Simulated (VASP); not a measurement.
All values below come from PBE0 hybrid, VASP's PBE PAW potentials (set 64) (plane waves; VASP).

Input for VASP

### INCAR
```
# general
SYSTEM   = SiSe2
PREC     = Accurate
ENCUT    = 300
LREAL    = .False.
LASPH    = .True.   # aspherical one-centre terms
ISYM     = 3

# electronic loop
EDIFF    = 1E-6   # SCF stop (eV)
NELM     = 100   # most electronic steps
ALGO     = Normal   # blocked Davidson
LMAXMIX  = 4   # l cut-off of mixed one-centre charges

# smearing
ISMEAR   = -1
SIGMA    = 0.05   # width (eV)

# functional
GGA      = PE   # PBE
LHFCALC  = .True.
AEXX     = 0.25
HFRCUT   = -1
PRECFOCK = Fast

# ions
ISIF     = 2   # forces and stress, cell fixed

# output
LWAVE    = .False.
LCHARG   = .False.
```

POSCAR:
```
SiSe2
1
   -3.4153010000     4.8327250000     3.0029730000
    3.4153010000    -4.8327250000     3.0029730000
    3.4153010000     4.8327250000    -3.0029730000
Si Se
2 4
Direct
  0.7500000000   0.7500000000   0.0000000000
  0.2500000000   0.2500000000   0.0000000000
  0.3736400000   0.6892700000   0.0629100000
  0.6263600000   0.3107300000   0.9370900000
  0.1263600000   0.1892700000   0.3156300000
  0.8736400000   0.8107300000   0.6843700000
```

KPOINTS:
```
Automatic mesh
0
Gamma
3 3 3
0 0 0
```

POTCAR, in this order: Si Se (PBE.64 set). Program: vasp_std.

Q: Predict the energy per atom (σ→0), pressure.

A: 
The energy per atom (σ→0) is -6.073 eV/atom and the pressure is -2.96 GPa.

### OSZICAR
```
...
DAV:  15    -0.364407087818E+02   -0.20044E-04   -0.16034E-05   368   0.261E-02    0.427E-02
DAV:  16    -0.364407219019E+02   -0.13120E-04   -0.72417E-06   380   0.176E-02    0.240E-02
DAV:  17    -0.364407295535E+02   -0.76516E-05   -0.31964E-06   340   0.117E-02    0.142E-02
DAV:  18    -0.364407336964E+02   -0.41428E-05   -0.13639E-06   240   0.796E-03    0.880E-03
DAV:  19    -0.364407358555E+02   -0.21591E-05   -0.74097E-07   232   0.605E-03    0.571E-03
DAV:  20    -0.364407369579E+02   -0.11024E-05   -0.32826E-07   228   0.397E-03    0.385E-03
DAV:  21    -0.364407375058E+02   -0.54793E-06   -0.15262E-07   212   0.267E-03
   1 F= -.36440738E+02 E0= -.36440738E+02  d E =-.102404E-09
```

The structure comes from a computed database's SiSe2 entry; how it stands against other phases isn't given here. The cell was not relaxed at this level. The pressure includes uncorrected Pulay stress from the 300 eV cutoff, which can be a sizeable part of it, so it doesn't show by itself how far the cell is from equilibrium. The k-mesh is coarse (spacing up to 0.46 per Å, 2π included), so the numbers may not be converged in it.
